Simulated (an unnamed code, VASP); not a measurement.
# ZrTeSe in two plane-wave programs

One calculation is typed for both programs; each brings its own data sets. How far apart do they land? Of the first pair: The structure shown is the start of the unnamed-code relaxation below; VASP solves that cell, so the two are compared at the walk's first step.

Method: plane waves, with VASP 6.6.1 beside it; PBE, in the unnamed code.

## (1) The structure

The cell holds 3 atoms: 1 Zr, 1 Se and 1 Te. Its edges and angles: a = 3.870 Å, b = 3.870 Å, c = 30.000 Å, α = 90.0°, β = 90.0°, γ = 120.0°. Vacuum lies along c.

## (2) the unnamed code: relaxation, PBE

The unnamed code runs on its default PAW (the set named soft_2) files.

The two programs are compared at the cell with which this relaxation starts, whose forces are those of its first step.

Input file input.yaml:

```yaml
crystal:
  lattice:
    - [3.8699643326, 0.0, 0.0]
    - [-1.9349821663, 3.3514874237, 0.0]
    - [0.0, 0.0, 30.0]
  atoms:
    - { symbol: Zr, position: [0.0, 0.0, 0.3367630217] }
    - { symbol: Se, position: [0.3333333333, 0.6666666667, 0.3865273942] }
    - { symbol: Te, position: [0.6666666667, 0.3333333333, 0.2733762507] }
  periodic: [true, true, false]
kpoints:
  mp_grid: { grid: [12, 12, 1] }
hamiltonian:
  xc: pbe
scf:
  occupations: { method: gaussian, width: 0.1 }
output:
  forces: true
  stress: true
  eigenvalues: true
  write_density: true
  write_potential: true
  elf: true
  volumetric_format: npy
relax:
  adjacent_minimum: "off"
  f_tol: 0.005
  max_steps: 80
  cell: { stress_2d_tol: 0.02 }
```

Launch:

```sh
> dft run input.yaml --threads 8 --pin off --max-ram 14336MiB --backend cpu --events-out ev --progress --plain --runs-dir out
```

Numbers of over 12 decimals in the logs are rounded to 6 here.

Log:

```text
Engine: dft, aarch64-unknown-linux-gnu
Pseudopotentials: kind: paw
Pseudopotential: Zr, paw, valence charge 12, recommended cutoff 420 eV (normal), Zr.paw
Pseudopotential: Se, paw, valence charge 16, recommended cutoff 420 eV (normal), Se.paw
Pseudopotential: Te, paw, valence charge 16, recommended cutoff 420 eV (normal), Te.paw
Functional definition: PBE
  parameter kappa = 0.804
  parameter beta = 0.066725
  exchange = pbe_x(kappa = kappa, mu = beta*pi^2/3)
  correlation = pbe_c(beta = beta)
Crystal: 3 atoms, lattice volume = 389.104 Å³
Basis set: ecut = 420 eV, 7685 PW (Γ), exchange–correlation on 54×54×432 points (8 copies of the dense FFT grid, shifted against one another)
Bands: 27, of which v1, the nominal top of the filled ones, is band 22 counted from 1 (21 counted from 0)
Symmetry: 6 space group operations
Space group: P3m1 (ITA 156), of the structure as read, at distance tolerance 7.3e-5 Å
k-points: 19 of 144 (time reversal used)
Non-local potential: Zr, projectors of the file, l = 0: 3, l = 1: 2, l = 2: 2, l = 3: 2
Non-local potential: Se, projectors of the file, l = 0: 2, l = 1: 2, l = 2: 3, l = 3: 1
Non-local potential: Te, projectors of the file, l = 0: 2, l = 1: 2, l = 2: 2, l = 3: 2
PAW form: soft (Blöchl's): semilocal exchange-correlation on the pseudo side does not see the compensation charge
PAW one-centre angular grid: Zr, 590 points (default); XC on 64 Gauss nodes
PAW one-centre angular grid: Se, 590 points (default); XC on 64 Gauss nodes
PAW one-centre angular grid: Te, 590 points (default); XC on 64 Gauss nodes
Initial density: superposition of atomic densities (neutral atoms: chi_scale 0, normalization atom), corrected by the library's trained network
Initial wavefunctions: pseudopotential atomic-orbital guess
Functional: x = pbe(κ = 0.804, μ = 0.219515), c = pbe(β = 0.066725)
SCF iter   1: F=—  HF=-16636.246137 eV  |F-HF|=—  |Δ(HF+E_count)|=         —  Δρ=1.39e-3  dr2=9.53e-2  ethr=1.77e-3  ⟨swp⟩=11.3  Hψ=3106  notcnv=0
preconditioner: auto → LDOS  [insulator: Δε(μ)=0.167 eV  Ē_g=7.255 eV  σ=0.100 eV  W_gap=0.63  n_scr=36 (ndim 8)  ℏωp=7.5 eV  f_vac=0.758  D(μ)=0.61/eV (n_scr^D=4)  ε∞_Penn≈2.1  β→1.0]
SCF iter   2: F=—  HF=-16636.288030 eV  |F-HF|=—  |Δ(HF+E_count)|=   4.19e-2  Δρ=3.16e-3  dr2=5.96e-1  ethr=2.17e-4  ⟨swp⟩=4.2  Hψ=1219  notcnv=0  defer=13  recentre
SCF iter   3: F=—  HF=-16636.237558 eV  |F-HF|=—  |Δ(HF+E_count)|=   5.05e-2  Δρ=5.18e-4  dr2=9.06e-3  ethr=2.17e-4  ⟨swp⟩=3.2  Hψ=765  notcnv=0  defer=13
SCF iter   4: F=—  HF=-16636.237700 eV  |F-HF|=—  |Δ(HF+E_count)|=   1.42e-4  Δρ=2.20e-4  dr2=3.24e-4  ethr=2.06e-5  ⟨swp⟩=2.1  Hψ=816  notcnv=0  defer=11
SCF iter   5: F=—  HF=-16636.237655 eV  |F-HF|=—  |Δ(HF+E_count)|=   4.48e-5  Δρ=8.63e-5  dr2=2.08e-5  ethr=7.35e-7  ⟨swp⟩=3.3  Hψ=869  notcnv=0  defer=11
SCF iter   6: F=—  HF=-16636.237744 eV  |F-HF|=—  |Δ(HF+E_count)|=   8.87e-5  Δρ=4.28e-5  dr2=8.29e-6  ethr=4.73e-8  ⟨swp⟩=2.9  Hψ=1030  notcnv=0  defer=11
SCF iter   7: F=—  HF=-16636.237741 eV  |F-HF|=—  |Δ(HF+E_count)|=   2.71e-6  Δρ=1.47e-5  dr2=1.06e-6  ethr=1.89e-8  ⟨swp⟩=3.3  Hψ=1201  notcnv=0  defer=11
SCF iter   8: F=-16636.237741 eV  HF=-16636.237741 eV  |F-HF|=4.91e-8  |Δ(HF+E_count)|=   1.05e-7  Δρ=4.31e-6  dr2=8.45e-8  ethr=2.27e-10  ⟨swp⟩=20.3  Hψ=5486  notcnv=0
SCF 1 converged in 8 iterations: F = -16636.237741 eV  dr2 = 8.45e-8
  greatest PAW one-centre occupation: 1.000 electrons in one spin orbital (limit 2), on the Se atom at site 1 (counted from 0), in its partial waves of l = 2
relax step   1: F+E_penalty+E_count = -16636.23774103 eV  Δ(F+E_penalty+E_count) = +0.000e0 eV  max|allowed force component| = 6.030e-2 eV/Å  Δτ_max = 0.0000 Å  P = +0.218 N/m  Ω = 389.104 Å³  fix = [c, alpha, beta]  reactions: c +0.000 N/m  (8 SCF iters, dr2 threshold 1.00e-7 eV, accepted)
[...]
relax step   5: F+E_penalty+E_count = -16636.23924331 eV  Δ(F+E_penalty+E_count) = +3.450e-7 eV  max|allowed force component| = 5.391e-4 eV/Å  Δτ_max = 0.0006 Å  P = -0.000 N/m  Ω = 393.078 Å³  energy of the carried Pulay correction = -1.053e-4 eV  fix = [c, alpha, beta]  reactions: c -0.000 N/m  (5 SCF iters, dr2 threshold 1.64e-9 eV, accepted)
[...]
relax step   6: F+E_penalty+E_count = -16636.23934811 eV  Δ(F+E_penalty+E_count) = -1.048e-4 eV  max|allowed force component| = 5.299e-4 eV/Å  Δτ_max = 0.0000 Å  P = +0.000 N/m  Ω = 393.078 Å³  fix = [c, alpha, beta]  reactions: c +0.000 N/m  stress off target by 2.24e-5 N/m on what of the cell is left free  SCF on the basis re-selected at this cell (its energy is not comparable with the rows above)  (8 SCF iters)
basis re-selected at this cell: Δ(F+E_penalty+E_count) = -1.048e-4 eV, ΔP = +0.000 N/m vs the last step (what re-selecting the basis moved, of the pressure what is left beyond the Pulay correction that the steps carried, after the strain that the cell walked since its last selection, with what the two solves' SCF thresholds leave and, on support functions, any second-order correction that the steps lacked; it is no m [...]
WARN: The output density's exchange-correlation potential varies sharply where the density is thin. Do not read a vacuum level from v_tot or v_xc, or from such a field of the output density. On a cell that repeats whose density bears no net charge and no dipole along the vacuum's axis use v_es (v_loc + v_h of the components); under efield.dipole_correction with no amplitude use v_es + v_field, which holds any externa [...]
SCF converged after 8 iterations
Free energy (F): -16636.239348 eV
Harris-Foulkes:  -16636.239348 eV  (|F-HF|=5.31e-10)
Internal energy: -16636.236462 eV  (E = F + TS)
E sigma→0 (E₀):  -16636.237905 eV
Entropy (-TS):   -0.002886 eV (-0.962 meV/atom)
Fermi energy:    -4.905175 eV
--- Per-component energies (eV) ---
  E_band       = -1398.428208
  E_kinetic    = 630.739471
  E_local      = -81318.812145  (includes V_loc(G=0)·N_el)
  E_nonlocal   = -827.388284
  E_hartree    = 40375.491345
  E_xc         = -390.290829
  E_vxc        = -393.302069  (∫ρ·V_xc dr)
  E_paw        = -9527.152959  (= ΣΔE_a)
  E_vpaw       = -240.647164  (= ΣTr[D̂ρ^β])
  E_aug_tail   = -0.000751  (compensation charges beyond the density's cutoff)
  E_ewald      = 34421.177690
  E_smearing   = -0.002886  (= −TS)
  E_closure    = 0.000000  (closes the sum)
  Σ components = -16636.239348   (vs F -16636.239348, Δ=0.00e0)
--- Forces (eV/Å), atoms counted from 1 ---
  atom   1  Zr     0.00000000     0.00000000     0.00052995
  atom   2  Se     0.00000000     0.00000000    -0.00048972
  atom   3  Te     0.00000000    -0.00000000    -0.00004008
  max |Σ_I F_I| component: 1.54e-7 eV/Å
--- 2D stress c σ (N/m, compression-positive) ---
        0.000022      -0.000000      -0.000000
       -0.000000       0.000022      -0.000000
       -0.000000      -0.000000       0.000000
  P = ½ c Tr σ = 0.0000 N/m
--- Band table (eV; the first three rows and the last of 19) ---
  k-point 0: bands = [... 18 lower, -7.7144, -6.5126, -4.7019, -4.7019, -4.2671, -4.2671, -3.7584, -1.1567, ... 1 higher]
  k-point 1: bands = [... 18 lower, -7.6924, -6.3465, -5.4002, -5.0631, -4.1626, -3.8927, -3.5377, -1.4993, ... 1 higher]
  k-point 2: bands = [... 18 lower, -7.6450, -6.5503, -6.0441, -5.4865, -4.2928, -3.4509, -3.2598, -1.9242, ... 1 higher]
  k-point 18: bands = [... 18 lower, -8.4652, -7.4173, -7.3591, -7.1098, -3.5241, -3.2413, -3.0676, -1.5570, ... 1 higher]
--- Relaxed structure (5 steps of the walk, 5 accepted, 1 SCFs on fresh bases) ---
  F+E_penalty+E_count = -16636.23934811 eV   max|allowed force component| = 5.299e-4 eV/Å   (the final SCF, on the basis selected at the relaxed cell)
  cell:  # Å, volume = 393.0777 Å³
    - [3.889674, 7.294156853961049e-19, 0]
    - [-1.944837, 3.368557, 0]
    - [0, 0, 30.0]
  atoms:
    - { symbol: Zr, position: [0, 0, 0.336734] }
    - { symbol: Se, position: [0.333333, 0.666667, 0.386056] }
    - { symbol: Te, position: [0.666667, 0.333333, 0.273877] }
```

It took 16 s on 8 threads of Arm Neoverse V2, shared host; peak memory 1 GiB.

## (3) VASP: single point, PBE, start cell, pair 1

The same cell, functional, mesh and smearing now go to VASP, with its own data sets.

Lines of VASP's logs that name or quote its potential files are left out.

Input file INCAR:

```
SYSTEM = ZrTeSe
PREC = Accurate
ENCUT = 400
EDIFF = 1E-06
NELM = 120
ISMEAR = 0
SIGMA = 0.1
LREAL = .FALSE.
ALGO = Normal
GGA = PE
NBANDS = 18
LASPH = .TRUE.
LORBIT = 11
LWAVE = .FALSE.
LCHARG = .FALSE.
ISIF = 2
LDIPOL = .TRUE.
IDIPOL = 3
DIPOL = 0.5 0.5 0.332
LVHAR = .TRUE.
GGA_COMPAT = .FALSE.
NELMDL = -8
KPAR = 2
```

Input file POSCAR:

```
ZrTeSe
1.0
    3.8699640000      0.0000000000      0.0000000000
   -1.9349820000      3.3514870000      0.0000000000
    0.0000000000      0.0000000000     30.0000000000
Zr Se Te
1 1 1
Direct
    0.0000000000      0.0000000000      0.3367630333
    0.3333333333      0.6666666667      0.3865274000
    0.6666666667      0.3333333333      0.2733762667
```

Input file KPOINTS:

```
Automatic mesh
0
Gamma
12 12 1
0 0 0
```

Potentials, in the order of the species: Zr_sv, Se and Te (PBE family, release 64).

Launch:

```sh
> mpirun -np 2 vasp_std
```

Log:

```text
[banner, memory and clock lines left out]
running    2 mpi-ranks, on    1 nodes
 distrk:  each k-point on    1 cores,    2 groups
 distr:  one band on    1 cores,    1 groups

 POSCAR found type information on POSCAR ZrSeTe
 POSCAR found :  3 types and       3 ions
 LDA part: xc-table for (Slater+PW92), standard interpolation
 POSCAR, INCAR and KPOINTS ok, starting setup
 FFT: planning ... GRIDC
 FFT: planning ... GRID_SOFT
 FFT: planning ... GRID
 WAVECAR not read
 entering main loop
       N       E                     dE             d eps       ncg     rms          rms(c)
DAV:   1     0.129943089728E+03    0.12994E+03   -0.89615E+03   900   0.776E+02
DAV:   2    -0.475165572646E+01   -0.13469E+03   -0.13200E+03   948   0.185E+02
DAV:   3    -0.195212442473E+02   -0.14770E+02   -0.14729E+02  1288   0.543E+01
DAV:   4    -0.198881766836E+02   -0.36693E+00   -0.36624E+00  1030   0.843E+00
DAV:   5    -0.199035243891E+02   -0.15348E-01   -0.15339E-01  1096   0.141E+00
DAV:   6    -0.199036840440E+02   -0.15965E-03   -0.15962E-03   992   0.181E-01
DAV:   7    -0.199036893643E+02   -0.53203E-05   -0.53201E-05  1108   0.260E-02
DAV:   8    -0.199036895010E+02   -0.13663E-06   -0.13663E-06   920   0.416E-03    0.123E+01
DAV:   9    -0.186246540551E+02    0.12790E+01   -0.58069E+00   766   0.119E+01    0.575E+00
DAV:  10    -0.185526499604E+02    0.72004E-01   -0.11030E+00   898   0.452E+00    0.237E+00
DAV:  11    -0.185290674282E+02    0.23583E-01   -0.21487E-01   932   0.225E+00    0.845E-01
DAV:  12    -0.185286591580E+02    0.40827E-03   -0.15448E-02   942   0.773E-01    0.305E-01
DAV:  13    -0.185274935914E+02    0.11656E-02   -0.29377E-03   992   0.354E-01    0.118E-01
DAV:  14    -0.185270555327E+02    0.43806E-03   -0.93860E-04  1000   0.164E-01    0.731E-02
[...]
DAV:  20    -0.185273307744E+02   -0.60021E-04   -0.37296E-06   854   0.611E-03    0.304E-03
DAV:  21    -0.185273478269E+02   -0.17053E-04   -0.26323E-07   728   0.222E-03    0.107E-03
DAV:  22    -0.185273677223E+02   -0.19895E-04   -0.11885E-06   750   0.284E-03    0.109E-03
DAV:  23    -0.185273742219E+02   -0.64995E-05   -0.12571E-07   662   0.116E-03    0.396E-04
DAV:  24    -0.185273811570E+02   -0.69351E-05   -0.28798E-07   646   0.125E-03    0.368E-04
DAV:  25    -0.185273821784E+02   -0.10214E-05   -0.92768E-09   622   0.384E-04    0.183E-04
DAV:  26    -0.185273840660E+02   -0.18876E-05   -0.37449E-08   614   0.482E-04    0.113E-04
DAV:  27    -0.185273845413E+02   -0.47530E-06   -0.61784E-09   590   0.246E-04
   1 F= -.18527385E+02 E0= -.18525467E+02  d E =-.383588E-02
```

(Part 1 of 2 ends here.)

[Lines on the potential files, build, host, timing and source positions are cut from VASP's logs without a mark.]

[Logs are printed without paths, hosts, clocks, repeated set-up lines and the standing remarks that a program may print on its own settings, such as how far it seeks lower states.]

[Hosts, paths, dates, database ids (printed as entryN), source tags and the programs' standing remarks are cut or masked in the printed files.]

[VASP runs that did not converge can be left out without a line of their own.]
